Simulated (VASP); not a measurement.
Computed with PBE GGA, VASP's PBE PAW potentials (set 64) (plane waves; VASP 6.6.1).

A VASP calculation is set up with these files.

POSCAR:
```
Mg27S26
1
    0.0000000000     7.8339540856     7.8339540856
    7.8339540856     0.0000000000     7.8339540856
    7.8339540856     7.8339540856     0.0000000000
Mg S
27 26
Direct
  0.0000000000   0.0000000000   0.0000000000
  0.0000000000   0.0000000000   0.3333330000
  0.0000000000   0.0000000000   0.6666670000
  0.0000000000   0.3333330000   0.0000000000
  0.0000000000   0.3333330000   0.3333330000
  0.0000000000   0.3333330000   0.6666670000
  0.0000000000   0.6666670000   0.0000000000
  0.0000000000   0.6666670000   0.3333330000
  0.0000000000   0.6666670000   0.6666670000
  0.3333330000   0.0000000000   0.0000000000
  0.3333330000   0.0000000000   0.3333330000
  0.3333330000   0.0000000000   0.6666670000
  0.3333330000   0.3333330000   0.0000000000
  0.3333330000   0.3333330000   0.3333330000
  0.3314250000   0.3378190000   0.6648810000
  0.3333330000   0.6666670000   0.0000000000
  0.3344710000   0.6652770000   0.3369090000
  0.3337140000   0.6674830000   0.6633050000
  0.6666670000   0.0000000000   0.0000000000
  0.6666670000   0.0000000000   0.3333330000
  0.6666670000   0.0000000000   0.6666670000
  0.6666670000   0.3333330000   0.0000000000
  0.6678240000   0.3333560000   0.3314850000
  0.6680210000   0.3342410000   0.6668230000
  0.6666670000   0.6666670000   0.0000000000
  0.6711020000   0.6633950000   0.3344170000
  0.6666670000   0.6666670000   0.6666670000
  0.1666670000   0.1666670000   0.1666670000
  0.1666670000   0.1666670000   0.5000000000
  0.1666670000   0.1666670000   0.8333330000
  0.1666670000   0.5000000000   0.1666670000
  0.1666670000   0.5000000000   0.5000000000
  0.1666670000   0.5000000000   0.8333330000
  0.1666670000   0.8333330000   0.1666670000
  0.1666670000   0.8333330000   0.5000000000
  0.1666670000   0.8333330000   0.8333330000
  0.5000000000   0.1666670000   0.1666670000
  0.5000000000   0.1666670000   0.5000000000
  0.5000000000   0.1666670000   0.8333330000
  0.5000000000   0.5000000000   0.1666670000
  0.5000000000   0.5000000000   0.8333330000
  0.5000000000   0.8333330000   0.1666670000
  0.5000000000   0.8333330000   0.5000000000
  0.5000000000   0.8333330000   0.8333330000
  0.8333330000   0.1666670000   0.1666670000
  0.8333330000   0.1666670000   0.5000000000
  0.8333330000   0.1666670000   0.8333330000
  0.8333330000   0.5000000000   0.1666670000
  0.8333330000   0.5000000000   0.5000000000
  0.8333330000   0.5000000000   0.8333330000
  0.8333330000   0.8333330000   0.1666670000
  0.8333330000   0.8333330000   0.5000000000
  0.8333330000   0.8333330000   0.8333330000
```

**INCAR**
```
ALGO=Fast
EDIFF=1E-5
EDIFFG=-0.03
ENCUT=400
GGA=PE
IBRION=2
ISIF=2
ISMEAR=0
ISPIN=2
ISYM=0
LASPH=.TRUE.
LCHARG=.FALSE.
LORBIT=10
LREAL=Auto
LWAVE=.FALSE.
NELECT=211.0
NELM=100
NELMIN=4
NSW=60
NUPDOWN=1
PREC=Normal
SIGMA=0.05
SYSTEM=Mg27S26
```

### KPOINTS
```
kpoints
0
gamma
 1 1 1
```

POTCAR, in this order: Mg S (PBE.64 set). Program: vasp_gam. The INCAR's line for the spin-polarised start is left out here.

The run wrote:

OSZICAR:
```
       N       E                     dE             d eps       ncg     rms          rms(c)
DAV:   1     0.145201117594E+04    0.14520E+04   -0.80620E+04   536   0.113E+03
DAV:   2    -0.151767179950E+01   -0.14535E+04   -0.13742E+04   848   0.224E+02
DAV:   3    -0.214000437972E+03   -0.21248E+03   -0.21035E+03   600   0.884E+01
DAV:   4    -0.221892265432E+03   -0.78918E+01   -0.78609E+01   624   0.189E+01
DAV:   5    -0.222092371137E+03   -0.20011E+00   -0.19923E+00   680   0.318E+00    0.274E+01
RMM:   6    -0.210353160086E+03    0.11739E+02   -0.24615E+01   536   0.793E+00    0.186E+01
RMM:   7    -0.209299716470E+03    0.10534E+01   -0.15319E+01   537   0.638E+00    0.126E+01
RMM:   8    -0.209405524015E+03   -0.10581E+00   -0.60022E-01   546   0.169E+00    0.679E+00
RMM:   9    -0.209314734029E+03    0.90790E-01   -0.95839E-01   537   0.185E+00    0.330E+00
RMM:  10    -0.209301978627E+03    0.12755E-01   -0.79851E-02   538   0.686E-01    0.723E-01
RMM:  11    -0.209301953312E+03    0.25315E-04   -0.10353E-02   550   0.223E-01    0.346E-01
RMM:  12    -0.209302469174E+03   -0.51586E-03   -0.43322E-03   553   0.135E-01    0.297E-01
RMM:  13    -0.209302455456E+03    0.13718E-04   -0.72576E-04   544   0.619E-02    0.557E-02
RMM:  14    -0.209302474297E+03   -0.18841E-04   -0.23361E-04   565   0.301E-02    0.572E-02
RMM:  15    -0.209302484462E+03   -0.10165E-04   -0.58084E-05   372   0.129E-02    0.333E-02
RMM:  16    -0.209302482301E+03    0.21617E-05   -0.22858E-05   335   0.665E-03
   1 F= -.20930248E+03 E0= -.20928499E+03  d E =-.209302E+03  mag=     1.0000
       N       E                     dE             d eps       ncg     rms          rms(c)
DAV:   1    -0.209321451267E+03   -0.18967E-01   -0.29719E-01   672   0.110E+00    0.419E-01
RMM:   2    -0.209322528830E+03   -0.10776E-02   -0.18242E-02   538   0.332E-01    0.777E-02
RMM:   3    -0.209322564482E+03   -0.35652E-04   -0.27667E-03   549   0.132E-01    0.107E-01
RMM:   4    -0.209322520826E+03    0.43656E-04   -0.71326E-04   552   0.585E-02    0.544E-02
RMM:   5    -0.209322534279E+03   -0.13452E-04   -0.20983E-04   574   0.290E-02    0.344E-02
RMM:   6    -0.209322536038E+03   -0.17592E-05   -0.35437E-05   394   0.132E-02
   2 F= -.20932254E+03 E0= -.20930515E+03  d E =-.200537E-01  mag=     1.0000
       N       E                     dE             d eps       ncg     rms          rms(c)
DAV:   1    -0.209337382535E+03   -0.14848E-01   -0.89468E-01   592   0.191E+00    0.739E-01
RMM:   2    -0.209340443299E+03   -0.30608E-02   -0.53701E-02   540   0.575E-01    0.129E-01
RMM:   3    -0.209340538582E+03   -0.95283E-04   -0.81644E-03   548   0.227E-01    0.185E-01
RMM:   4    -0.209340430574E+03    0.10801E-03   -0.18600E-03   552   0.983E-02    0.117E-01
RMM:   5    -0.209340444395E+03   -0.13821E-04   -0.60091E-04   556   0.504E-02    0.579E-02
RMM:   6    -0.209340455628E+03   -0.11233E-04   -0.15416E-04   566   0.254E-02    0.295E-02
RMM:   7    -0.209340458501E+03   -0.28724E-05   -0.33769E-05   375   0.123E-02
   3 F= -.20934046E+03 E0= -.20932329E+03  d E =-.379762E-01  mag=     1.0000
       N       E                     dE             d eps       ncg     rms          rms(c)
DAV:   1    -0.209341224038E+03   -0.76841E-03   -0.81959E-02   664   0.578E-01    0.226E-01
RMM:   2    -0.209341513170E+03   -0.28913E-03   -0.49341E-03   540   0.174E-01    0.403E-02
RMM:   3    -0.209341523567E+03   -0.10397E-04   -0.73985E-04   546   0.690E-02    0.563E-02
RMM:   4    -0.209341513259E+03    0.10308E-04   -0.17464E-04   543   0.301E-02    0.336E-02
RMM:   5    -0.209341515429E+03   -0.21699E-05   -0.56739E-05   431   0.153E-02
   4 F= -.20934152E+03 E0= -.20932448E+03  d E =-.390331E-01  mag=     1.0000
       N       E                     dE             d eps       ncg     rms          rms(c)
DAV:   1    -0.209347244331E+03   -0.57311E-02   -0.27277E-01   608   0.106E+00    0.380E-01
RMM:   2    -0.209348219946E+03   -0.97562E-03   -0.14907E-02   543   0.312E-01    0.665E-02
RMM:   3    -0.209348277927E+03   -0.57981E-04   -0.21098E-03   546   0.123E-01    0.103E-01
RMM:   4    -0.209348266836E+03    0.11092E-04   -0.46727E-04   554   0.523E-02    0.737E-02
RMM:   5    -0.209348268586E+03   -0.17502E-05   -0.16636E-04   537   0.272E-02    0.247E-02
RMM:   6    -0.209348271544E+03   -0.29577E-05   -0.35477E-05   400   0.138E-02
   5 F= -.20934827E+03 E0= -.20933103E+03  d E =-.675611E-02  mag=     1.0000
       N       E                     dE             d eps       ncg     rms          rms(c)
DAV:   1    -0.209349232044E+03   -0.96346E-03   -0.26099E-01   640   0.103E+00    0.376E-01
RMM:   2    -0.209350189112E+03   -0.95707E-03   -0.14458E-02   543   0.307E-01    0.678E-02
RMM:   3    -0.209350252352E+03   -0.63240E-04   -0.20674E-03   548   0.121E-01    0.103E-01
RMM:   4    -0.209350241461E+03    0.10892E-04   -0.43046E-04   550   0.513E-02    0.732E-02
RMM:   5    -0.209350243415E+03   -0.19543E-05   -0.17281E-04   535   0.273E-02    0.237E-02
RMM:   6    -0.209350246165E+03   -0.27502E-05   -0.36393E-05   406   0.139E-02
   6 F= -.20935025E+03 E0= -.20933281E+03  d E =-.873074E-02  mag=     1.0000
       N       E                     dE             d eps       ncg     rms          rms(c)
DAV:   1    -0.209350256643E+03   -0.13228E-04   -0.98818E-04   656   0.628E-02    0.204E-02
RMM:   2    -0.209350259181E+03   -0.25380E-05   -0.48495E-05   483   0.180E-02    0.394E-03
RMM:   3    -0.209350259241E+03   -0.60090E-07   -0.68092E-06   321   0.691E-03    0.648E-03
RMM:   4    -0.209350259241E+03    0.30741E-09   -0.12514E-06   275   0.272E-03
   7 F= -.20935026E+03 E0= -.20933283E+03  d E =-.874381E-02  mag=     1.0000
       N       E                     dE             d eps       ncg     rms          rms(c)
DAV:   1    -0.209351203869E+03   -0.94463E-03   -0.71022E-02   600   0.547E-01    0.183E-01
RMM:   2    -0.209351480222E+03   -0.27635E-03   -0.36474E-03   545   0.153E-01    0.484E-02
RMM:   3    -0.209351513626E+03   -0.33404E-04   -0.52469E-04   548   0.624E-02    0.690E-02
RMM:   4    -0.209351516740E+03   -0.31138E-05   -0.95150E-05   520   0.255E-02
   8 F= -.20935152E+03 E0= -.20933361E+03  d E =-.125750E-02  mag=     1.0000
```

**OUTCAR**
```
------------------------ aborting loop because EDIFF is reached ----------------------------------------
  FORCE on cell =-STRESS in cart. coord.  units (eV):
  Direction    XX          YY          ZZ          XY          YZ          ZX
  --------------------------------------------------------------------------------------
  Total       18.9267663     18.8971505     18.9142070     -0.0051713      0.0024432     -0.0117817
  in kB       31.5365326     31.4871856     31.5156057     -0.0086167      0.0040709     -0.0196312
  external PRESSURE =      31.5131080 kB  Pullay stress =       0.0000000 kB
  volume of cell :      961.55
      direct lattice vectors                 reciprocal lattice vectors
     0.000000000  7.833954086  7.833954086    -0.063824729  0.063824729  0.063824729
     7.833954086  0.000000000  7.833954086     0.063824729 -0.063824729  0.063824729
     7.833954086  7.833954086  0.000000000     0.063824729  0.063824729 -0.063824729
 POSITION                                       TOTAL-FORCE (eV/Angst)
 -----------------------------------------------------------------------------------
     15.66510      7.83775      7.83613         0.002247     -0.001433      0.004039
     10.44186      2.60883      7.83363        -0.004696     -0.001496      0.005865
      5.22585     13.05913      7.83441        -0.000077      0.005418     -0.001554
     10.44132      7.83356      2.61084        -0.003286      0.004412     -0.005137
      5.21612      2.61835      2.61715         0.006334     -0.008082     -0.003936
      7.83402      5.22802      2.61005         0.000131      0.001917     -0.004022
     13.05883      7.83413      5.22752         0.002377     -0.003960      0.000644
      7.83416      2.60961      5.22907         0.001100     -0.002444     -0.002944
     10.45227     13.04930     13.04988        -0.004715      0.007228      0.013376
      7.83440      2.61053     10.44292        -0.004078     -0.005002      0.000589
      2.61587      5.21799      2.61748        -0.005749      0.003870     -0.004416
      5.22501      7.83328      2.60967         0.002595      0.009067     -0.000656
      2.61682      2.61492      5.21884        -0.008956     -0.001469      0.004013
      5.21849      5.21670      5.21761         0.000202      0.008668      0.009797
      7.83539      7.83202      5.28267        -0.002561      0.005765      0.006842
      5.22674      2.60824      7.83300         0.000690     -0.000239      0.012075
      7.83441      5.29042      7.83563         0.001113     -0.004125      0.002023
     10.38616      7.83312      7.83598        -0.005843     -0.001011      0.000363
      7.83385      5.22447     13.05824         0.005463      0.004436      0.007941
      2.60951      7.83434      5.22504        -0.004546     -0.008430      0.007504
     13.05285     10.44892     13.05363         0.008582     -0.005150     -0.004619
     10.44372     13.05756      7.83504        -0.003958      0.007041     -0.006874
      5.26678      7.83431      7.83471         0.018680     -0.003818      0.000401
      7.83445     10.40075      7.83484         0.002348     -0.018351     -0.001684
     13.05241     13.05216     10.45059         0.006379     -0.000216     -0.005397
      7.83218      7.83809     10.40017         0.002591     -0.005148     -0.017744
     10.45132     10.45107     10.45120        -0.001937     -0.008680     -0.007345
      2.60519      2.60800      2.60860         0.009028      0.000118      0.000324
      5.22509      5.22858      2.60858         0.002254     -0.005279      0.001596
      7.83388      7.83416      2.62028         0.001501     -0.003710     -0.003027
      5.22549      2.60809      5.22781         0.003050     -0.000787     -0.002814
      7.83523      5.22924      5.23322         0.002890     -0.005805     -0.012230
     10.43875      7.83227      5.23334         0.006512     -0.002274     -0.009184
      7.83393      2.62099      7.83615        -0.000241     -0.006285     -0.007371
     10.43831      5.22954      7.83461         0.004427     -0.000817     -0.002635
     13.04907      7.83315      7.83587         0.001063      0.004042     -0.005046
      2.60718      5.22569      5.22782         0.005341      0.001437     -0.000998
      5.23272      7.83303      5.23308        -0.012656     -0.000340     -0.005069
      7.83506     10.43469      5.23284        -0.001222      0.012033     -0.001537
      5.23178      5.23179      7.83458        -0.009068     -0.002612     -0.000650
     10.43761     10.43492      7.83482         0.002095      0.009915      0.003262
      7.83432      5.23472     10.43906        -0.000305     -0.005422      0.004825
     10.43487      7.83437     10.43919         0.004553      0.002123      0.004383
     13.06284     10.44118     10.44209        -0.006056      0.004822      0.003113
      2.61223      7.83332      7.83383         0.017718     -0.000950      0.005945
      5.23295     10.43507      7.83430        -0.012605      0.012661      0.005726
      7.83530     13.05545      7.83219        -0.002354     -0.011588      0.003303
      5.22999      7.83498     10.43634        -0.003713      0.002879      0.008928
      7.83397     10.44124     10.43601        -0.002201     -0.000916      0.009541
     10.44319     13.06050     10.44013        -0.002977     -0.003749      0.004567
      7.83306      7.83554     13.05475        -0.007300      0.014937     -0.014186
     10.44381     10.43943     13.06028        -0.004436      0.003723     -0.001312
     13.06304     13.05845     13.05963        -0.005726      0.003080      0.001401
 -----------------------------------------------------------------------------------
    total drift:                                0.004770      0.006177     -0.029441
  FREE ENERGIE OF THE ION-ELECTRON SYSTEM (eV)
  ---------------------------------------------------
  free  energy   TOTEN  =      -209.3515167400 eV

  energy  without entropy=     -209.3156989026  energy(sigma->0) =     -209.33360782

 total charge

# of ion       s       p       d       tot
------------------------------------------
    1        0.130   0.126   0.040   0.296
    2        0.136   0.125   0.040   0.301
    3        0.136   0.125   0.039   0.300
    4        0.136   0.125   0.040   0.301
    5        0.143   0.124   0.039   0.306
    6        0.136   0.125   0.039   0.300
    7        0.136   0.125   0.040   0.301
    8        0.136   0.125   0.039   0.301
    9        0.143   0.124   0.039   0.306
   10        0.136   0.125   0.040   0.301
   11        0.143   0.124   0.039   0.306
   12        0.136   0.125   0.040   0.301
   13        0.143   0.124   0.039   0.306
   14        0.143   0.124   0.039   0.306
   15        0.143   0.119   0.034   0.296
   16        0.136   0.125   0.040   0.301
   17        0.143   0.119   0.034   0.295
   18        0.143   0.119   0.034   0.296
   19        0.136   0.125   0.040   0.301
   20        0.136   0.125   0.040   0.301
   21        0.143   0.124   0.039   0.306
   22        0.136   0.125   0.040   0.301
   23        0.142   0.120   0.034   0.296
   24        0.142   0.120   0.034   0.296
   25        0.143   0.124   0.039   0.306
   26        0.142   0.120   0.034   0.296
   27        0.143   0.124   0.039   0.306
   28        1.310   2.532   0.000   3.842
   29        1.310   2.532   0.000   3.842
   30        1.304   2.533   0.000   3.837
   31        1.310   2.532   0.000   3.842
...
```
(Selected blocks of OUTCAR.)

CONTCAR:
```
Mg27S26
   1.00000000000000
     0.0000000000000000    7.8339540856000003    7.8339540856000003
     7.8339540856000003    0.0000000000000000    7.8339540856000003
     7.8339540856000003    7.8339540856000003    0.0000000000000000
  Mg              S
    27    26
Direct
     0.0005598199939126    0.9997176925095790    0.9999243069554937
     0.0000387668157047    0.9999202703789957    0.3329769280432089
     0.9999860975207938    0.0000723939229830    0.6670049263036322
     0.0001969503761866    0.3330757920471903    0.9997525173668992
     0.0012374859643282    0.3328408655318659    0.3329940477976372
     0.0002578780132353    0.3329131217793369    0.6670958411363276
     0.0001797890926383    0.6671108620427341    0.9998422909607894
     0.0002888721881222    0.6671991951080189    0.3328266785444295
     0.9986591625778104    0.6671505432816693    0.6670763694731311
     0.3331037044765430    0.9999289542172494    0.0001284846795799
     0.3331393954599977    0.0009799177763577    0.3329342670621276
     0.3330335609050695    0.0000888950483415    0.6668804109103470
     0.3329698793118847    0.3332121826379122    0.0008235156803387
     0.3328976014693873    0.3331269385459307    0.3330108242517469
     0.3369494104813768    0.3373800589270353    0.6628038065224634
     0.3328143178737056    0.6670635898579758    0.0001266166863061
     0.3377373371370807    0.6624761002604161    0.3375819204193622
     0.3371826307146264    0.6630766063304177    0.6627107235859921
     0.6668962058820682    0.9999814231681372    0.0000051834227413
     0.6669602816920384    0.0000136375596613    0.3330890986494023
     0.6669495938414226    0.9993396295252023    0.6668494324317747
     0.6668968399981974    0.3332414053206636    0.9998936070278609
     0.6639198507876261    0.3361761229925133    0.3361251131732370
     0.6638501948855293    0.3362634931392425    0.6638004414407366
     0.6669901959930702    0.6670216573858415    0.9991108301884988
     0.6641650573316793    0.6634109872069720    0.3363623932686927
     0.6670291759257347    0.6670610100700334    0.6670438748488496
     0.1666729740619437    0.1663134060749273    0.1662372717525272
     0.1667148645816353    0.1662692141251053    0.5007103551324488
     0.1672559525787883    0.1672208150613473    0.8327702340227428
     0.1666086974656084    0.5007185948937702    0.1663129561957221
     0.1676817346533013    0.5003353332582394    0.4998276002258513
     0.1676584207896843    0.5003745809091721    0.8321264432841146
     0.1674252746587238    0.8328549830284150    0.1671422641272914
     0.1675938273067549    0.8324896870386672    0.4999543245571194
     0.1672180759927033    0.8330268223982590    0.8326792778719221
     0.5007895363221719    0.1665393131799977    0.1662664303291888
     0.4999633456163431    0.1680361857272128    0.4999181111880216
     0.4999051817518277    0.1680643215634157    0.8320773124998344
     0.5000407157839831    0.5000393880839006    0.1677945094918543
     0.4998834348707530    0.5002266297208654    0.8321281499866158
     0.5003511766595167    0.8321885661221819    0.1678583592966995
     0.5003027724517198    0.8322544102467775    0.4997505383093757
     0.4991370234385020    0.8337905120227040    0.8336734352699474
     0.8332272335028890    0.1667569807204531    0.1666923436127460
     0.8320461602017912    0.1679980778308516    0.4999846845764671
     0.8330620824923132    0.1667125161474718    0.8334593688641615
     0.8323593622401578    0.4998342739238287    0.1677715119689400
     0.8324840231146536    0.4996671396504880    0.5003344907769764
     0.8333875418660646    0.4992890934852593    0.8337788210885620
     0.8333740150017056    0.8330574531170791    0.1668283896913481
     0.8332890565988890    0.8338489136826885    0.4992982534300534
     0.8332344592878131    0.8338204414146503    0.8336701116178662
```

The cell is charged, with a uniform compensating background. The supercell is sampled at Γ alone, which is coarse: total energies, pressure and levels can be off, energies of defects by several tenths of an eV. The run has a spin-polarised start.

The cell is a supercell of rocksalt MgS with one S vacancy, charge -1. The extra electron isn't bound at the vacancy: the smearing shares it among several close conduction-band-like levels, each partly filled, and its spin is spread over the whole cell. The run therefore describes a vacancy plus a delocalised electron, not a localised -1 defect state.
